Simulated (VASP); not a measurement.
A 63-atom supercell of ZnSe (zinc blende) holds Se vacancy in charge state +0. It is relaxed twice, with the total moment held at 0 and at 2 μB. These are PBE GGA, VASP's PBE PAW potentials (set 64) (plane waves; VASP 6.6.1) values and carry that method's errors. Run with PREC = Normal, LREAL = Auto, ISYM = 0, EDIFF = 1E-5, 400 eV cut-off, 1×1×1 Γ-centred mesh, Gaussian smearing of 0.050 eV, potentials Zn Se.

The supercell is sampled at Γ alone, which is coarse: total energies, pressure and levels can be off, energies of defects by several tenths of an eV.

Task: Which spin state lies lower, and by how much?

Result: The state with 0 μB lies lower, by 0.87 eV.

The cell is a supercell with a defect, built from ZnSe (zinc blende).
